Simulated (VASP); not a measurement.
# V3Co4 (Co2/V3/Co2(001) trilayer) in VASP: single point with PBE

Aim: the single point of V3Co4 (Co2/V3/Co2(001) trilayer) with PBE.

Everything below comes from runs of VASP 6.6.1. Logs are shortened: lines on timing, memory, paths and dates and some standing lists are left out, and cuts for length are marked.

### Step 1. The cell of the first run

The cell holds a slab with vacuum, 7 atoms: a = 3.029 Å, b = 3.029 Å, c = 21.167 Å, α = 90.00°, β = 90.00°, γ = 90.00°.

### Step 2. Single point, PBE, collinear spin, antiferromagnetic start

INCAR

```
  PREC = Accurate
  ENCUT = 520
  EDIFF = 1E-7
  ISMEAR = -1
  SIGMA = 0.05
  LREAL = F
  LASPH = T
  NELM = 150
  ALGO = Normal
  ISIF = 2
  LWAVE = F
  LCHARG = F
  ISPIN = 2
  MAGMOM = 1.8 1.8 -1.8 -1.8 0 0 0
  LORBIT = 11
  LMAXMIX = 4
  GGA = PE
  NBANDS = 50
  KPAR = 4
```

KPOINTS

```
regular mesh
0
Gamma
  19 19 1
```

POSCAR

```
V3Co4
1.0
    3.0287000000      0.0000000000      0.0000000000
    0.0000000000      3.0287000000      0.0000000000
    0.0000000000      0.0000000000     21.1666510000
Co V
4 3
Direct
    0.0000000000      0.0000000000      0.3070870000
    0.5000000000      0.5000000000      0.3641510000
    0.5000000000      0.5000000000      0.6358490000
    0.0000000000      0.0000000000      0.6929130000
    0.0000000000      0.0000000000      0.4284560000
    0.5000000000      0.5000000000      0.5000000000
    0.0000000000      0.0000000000      0.5715440000
```

Potentials or basis: VASP PAW PBE potentials, release 64 (Co, V_sv).

Run with:

```
$ cat potpaw_PBE.64/Co/POTCAR potpaw_PBE.64/V_sv/POTCAR > POTCAR
$ mpirun -np 4 vasp_std > vasp.out
```

OUTCAR:

```text
PREC = Accurate
   ENCUT = 520
   EDIFF = 1E-7
   ISMEAR = -1
   LREAL = F
   LASPH = T
   NELM = 150
   ISIF = 2
   ISPIN = 2
   LORBIT = 11
   GGA = PE

 ion  position               nearest neighbor table
   1  0.000  0.000  0.307-   2 2.46   2 2.46   2 2.46   2 2.46   5 2.57
   2  0.500  0.500  0.364-   1 2.46   1 2.46   1 2.46   1 2.46   5 2.54   5 2.54   5 2.54   5 2.54
                             6 2.88
   3  0.500  0.500  0.636-   4 2.46   4 2.46   4 2.46   4 2.46   7 2.54   7 2.54   7 2.54   7 2.54
                             6 2.88
   4  0.000  0.000  0.693-   3 2.46   3 2.46   3 2.46   3 2.46   7 2.57
   5  0.000  0.000  0.428-   2 2.54   2 2.54   2 2.54   2 2.54   1 2.57   6 2.62   6 2.62   6 2.62
                             6 2.62
   6  0.500  0.500  0.500-   5 2.62   7 2.62   5 2.62   7 2.62   5 2.62   7 2.62   5 2.62   7 2.62
                             2 2.88   3 2.88
   7  0.000  0.000  0.572-   3 2.54   3 2.54   3 2.54   3 2.54   4 2.57   6 2.62   6 2.62   6 2.62
                             6 2.62

  LATTYP: Found a simple tetragonal cell.
 ALAT       =     3.0287000000
 C/A-ratio  =     6.9886918480

  Lattice vectors:

 A1 = (   3.0287000000,   0.0000000000,   0.0000000000)
 A2 = (   0.0000000000,   3.0287000000,   0.0000000000)
 A3 = (   0.0000000000,   0.0000000000,  21.1666510000)

Analysis of symmetry for initial positions (statically):
=====================================================================
 Subroutine PRICEL returns:
 Original cell was already a primitive cell.

 Routine SETGRP: Setting up the symmetry group for a
 simple tetragonal supercell.

 Subroutine GETGRP returns: Found 16 space group operations
 (whereof 16 operations were pure point group operations)
 out of a pool of 16 trial point group operations.

The static configuration has the point symmetry D_4h.

Analysis of symmetry for dynamics (positions and initial velocities):
=====================================================================
 Subroutine PRICEL returns:
 Original cell was already a primitive cell.

 Routine SETGRP: Setting up the symmetry group for a
 simple tetragonal supercell.

 Subroutine GETGRP returns: Found 16 space group operations
 (whereof 16 operations were pure point group operations)
 out of a pool of 16 trial point group operations.

The dynamic configuration has the point symmetry D_4h.

Analysis of structural, dynamic, and magnetic symmetry:
=====================================================================
 Subroutine PRICEL returns:
 Original cell was already a primitive cell.

 Routine SETGRP: Setting up the symmetry group for a
 simple tetragonal supercell.

 Subroutine GETGRP returns: Found 16 space group operations
 (whereof 16 operations were pure point group operations)
 out of a pool of 16 trial point group operations.

The overall configuration has the point symmetry D_4h.

 Subroutine INISYM returns: Found 16 space group operations
 (whereof 16 operations are pure point group operations),
 and found     1 'primitive' translations

----------------------------------------------------------------------------------------

                                     Primitive cell

  volume of cell :     194.1622

  direct lattice vectors                    reciprocal lattice vectors
     3.028700000  0.000000000  0.000000000     0.330174662  0.000000000  0.000000000
     0.000000000  3.028700000  0.000000000     0.000000000  0.330174662  0.000000000
     0.000000000  0.000000000 21.166651000     0.000000000  0.000000000  0.047244129

  length of vectors
     3.028700000  3.028700000 21.166651000     0.330174662  0.330174662  0.047244129

  position of ions in fractional coordinates (direct lattice)
     0.000000000  0.000000000  0.307087000
     0.500000000  0.500000000  0.364151000
     0.500000000  0.500000000  0.635849000
     0.000000000  0.000000000  0.692913000
     0.000000000  0.000000000  0.428456000
     0.500000000  0.500000000  0.500000000
     0.000000000  0.000000000  0.571544000

  ion indices of the primitive-cell ions
   primitive index   ion index
                 1           1
                 2           2
                 3           3
                 4           4
                 5           5
                 6           6
                 7           7

[... 56 lines left out ...]
   dimension x,y,z NGX =    24 NGY =   24 NGZ =  160
   dimension x,y,z NGXF=    48 NGYF=   48 NGZF=  320
   ions per type =               4   3
   NGX,Y,Z   is equivalent  to a cutoff of  13.17, 13.17, 12.57 a.u.
   NGXF,Y,Z  is equivalent  to a cutoff of  26.35, 26.35, 25.13 a.u.
 SYSTEM =  unknown system
   PREC   = accura    normal or accurate (medium, high low for compatibility)
   ISTART =      0    job   : 0-new  1-cont  2-samecut
   ICHARG =      2    charge: 1-file 2-atom 10-const
   ISPIN  =      2    spin polarized calculation?
   LNONCOLLINEAR =      F non collinear calculations
   LSORBIT =      F    spin-orbit coupling
   LASPH  =      T    aspherical Exc in radial PAW
   ENCUT  =  520.0 eV  38.22 Ry    6.18 a.u.   5.63  5.63 39.36*2*pi/ulx,y,z
   NELM   =    150;   NELMIN=  2; NELMDL= -5     # of ELM steps
   EDIFF  = 0.1E-06   stopping-criterion for ELM
   LREAL  =      F    real-space projection
   EDIFFG = 0.1E-05   stopping-criterion for IOM
   NSW    =      0    number of steps for IOM
   IBRION =     -1    ionic relax: 0-MD 1-quasi-New 2-CG
   NFREE  =      0    steps in history (QN), initial steepest desc. (CG)
   ISIF   =      2    stress and relaxation
   ISYM   =      2    0-nonsym 1-usesym 2-fastsym
   POTIM  = 0.5000    time-step for ionic-motion
   TEBEG  =    0.0;   TEEND  =   0.0 temperature during run
   PSTRESS=    0.0 pullay stress
   NELECT =      75.0000    total number of electrons
   NUPDOWN=      -1.0000    fix difference up-down
   EMIN   =  10.00;   EMAX   =-10.00  energy-range for DOS
   EFERMI =   0.00;   METHOD = LEGACY
   ISMEAR =    -1;   SIGMA  =   0.05  broadening in eV -4-tet -1-fermi 0-gaus
   EFERMI_NEDOS =   21; number of points for ismear=-14 and -15
   IALGO  =     38    algorithm
   IMIX   =      4    mixing-type and parameters
     AMIX     =   0.40;   BMIX     =  1.00
     AMIX_MAG =   1.60;   BMIX_MAG =  1.00
  volume/ion in A,a.u.               =      27.74       187.18
  Fermi-wavevector in a.u.,A,eV,Ry     =   1.192267  2.253059 19.340705  1.421502
  Thomas-Fermi vector in A             =   2.328310
   LORBIT       =     11    0 simple, 1 ext, 2 COOP (PROOUT), +10 PAW based schemes
   GGA     = PE    functional components
   LHFCALC =     F    Hartree Fock is set to
   AEXX    =    0.0000 exact exchange contribution
   IVDW    =     0    specifies the selected vdW correction
   LEPSILON=     F    determine dielectric tensor
   LRPA    =     F    only Hartree local field effects (RPA)
 spin polarized calculation
  energy-cutoff  :      520.00
  volume of cell :      194.16
 maximum number of plane-waves:      5260
 NGX is ok and might be reduce to    24
   NGX = 11   NGY = 11   NGZ = 79

 number of electron      74.9999985 magnetization      -0.0000000

 number of electron      74.9999985 magnetization       0.0000000

 Free energy of the ion-electron system (eV)
  ---------------------------------------------------
  ext. energy  EPLUGINS =         0.00000000
  ---------------------------------------------------
  free energy    TOTEN  =       -52.35905665 eV

  energy without entropy =      -52.28540748  energy(sigma->0) =      -52.32223206

 E-fermi :   2.1160     XC(G=0):  -6.8166

 val. band max:        2.1137062984   @ k =   0.2105   0.0526   0.0000
 cond. band min:       2.1173056346   @ k =   0.3158   0.2105   0.0000
 fundamental gap:      0.0035993362
 Fermi energy:         2.1159950579

 spin component 1

 k-point     1 :       0.0000    0.0000    0.0000
  band No.  band energies     occupation
      1     -62.1905      1.00000
      2     -61.9026      1.00000
      3     -61.6381      1.00000
      4     -36.0915      1.00000
      5     -35.9699      1.00000
      6     -35.9699      1.00000
[... 1237 lines left out ...]
     48       4.0626      0.00000
     49       4.1684      0.00000

 [... further k-points ...]

 spin component 2

 k-point     1 :       0.0000    0.0000    0.0000
  band No.  band energies     occupation
      1     -62.1905      1.00000
      2     -61.9026      1.00000
      3     -61.6381      1.00000
      4     -36.0915      1.00000
      5     -35.9699      1.00000
      6     -35.9699      1.00000
[... 1237 lines left out ...]
     48       4.0626      0.00000
     49       4.1684      0.00000

 [... further k-points ...]

 [bands above 49 left out]

------------------------ aborting loop because EDIFF is reached ----------------------------------------

  FORCE on cell =-STRESS in cart. coord.  units (eV):
  Direction    XX          YY          ZZ          XY          YZ          ZX
  --------------------------------------------------------------------------------------
  -------------------------------------------------------------------------------------
  Total       -7.4849226     -7.4849226     -4.1901837      0.0000000     -0.0000000      0.0000000
  in kB      -61.7636897    -61.7636897    -34.5763367      0.0000000     -0.0000000      0.0000000
  external PRESSURE =     -52.7012387 kB  Pullay stress =       0.0000000 kB

 VOLUME and BASIS-vectors are now :
 -----------------------------------------------------------------------------
  energy-cutoff  :      520.00
  volume of cell :      194.16
      direct lattice vectors                 reciprocal lattice vectors
     3.028700000  0.000000000  0.000000000     0.330174662  0.000000000  0.000000000
     0.000000000  3.028700000  0.000000000     0.000000000  0.330174662  0.000000000
     0.000000000  0.000000000 21.166651000     0.000000000  0.000000000  0.047244129

 POSITION                                       TOTAL-FORCE (eV/Angst)
 -----------------------------------------------------------------------------------
      0.00000      0.00000      6.50000         0.000000     -0.000000      0.817698
      1.51435      1.51435      7.70786         0.000000     -0.000000     -0.554491
      1.51435      1.51435     13.45879         0.000000     -0.000000      0.554491
      0.00000      0.00000     14.66665        -0.000000     -0.000000     -0.817698
      0.00000      0.00000      9.06898         0.000000      0.000000      0.229051
      1.51435      1.51435     10.58333         0.000000     -0.000000      0.000000
      0.00000      0.00000     12.09767         0.000000      0.000000     -0.229051
 -----------------------------------------------------------------------------------
    total drift:                                0.000000      0.000000     -0.000000

  FREE ENERGIE OF THE ION-ELECTRON SYSTEM (eV)
  ---------------------------------------------------
  free  energy   TOTEN  =       -52.3590566492 eV

  energy  without entropy=      -52.2854074760  energy(sigma->0) =      -52.32223206

 total charge

# of ion       s       p       d       tot
------------------------------------------
    1        0.448   0.270   7.227   7.944
    2        0.494   0.467   7.236   8.197
    3        0.494   0.467   7.236   8.197
    4        0.448   0.270   7.227   7.944
    5        2.321   6.224   3.000  11.546
    6        2.331   6.222   3.037  11.589
    7        2.321   6.224   3.000  11.546
--------------------------------------------------
tot          8.855  20.145  37.964  66.964

 magnetization (x)

# of ion       s       p       d       tot
------------------------------------------
    1        0.009  -0.021   1.816   1.804
    2        0.011  -0.024   1.421   1.408
    3       -0.011   0.024  -1.421  -1.408
    4       -0.009   0.021  -1.816  -1.804
    5       -0.007  -0.015  -0.305  -0.327
    6        0.000   0.000   0.000   0.000
    7        0.007   0.015   0.305   0.327
--------------------------------------------------
tot          0.000   0.000   0.000   0.000
```

Wall time 6.2 min (4 MPI ranks of Intel Xeon 6975P-C (Granite Rapids), shared host); peak memory 0.85 GiB.

What came out:

| Quantity | Value |
| --- | --- |
| Free energy | -52.3591 eV |
| Largest force | 0.818 eV/Å |
| Net moment | 0.00 μB per cell |
| Site moments | Co +1.80, +1.41, -1.41, -1.80; V -0.33, +0.00, +0.33 μB |
| Valence electrons inside the program's atomic spheres | Co 7.94, 8.20; V 11.55, 11.59 |

Forces in eV/Å, atoms in the order of the input:
```
Co   0.000  0.000  0.818
Co   0.000  0.000 -0.554
Co   0.000  0.000  0.554
Co   0.000  0.000 -0.818
V    0.000  0.000  0.229
V    0.000  0.000  0.000
V    0.000  0.000 -0.229
```
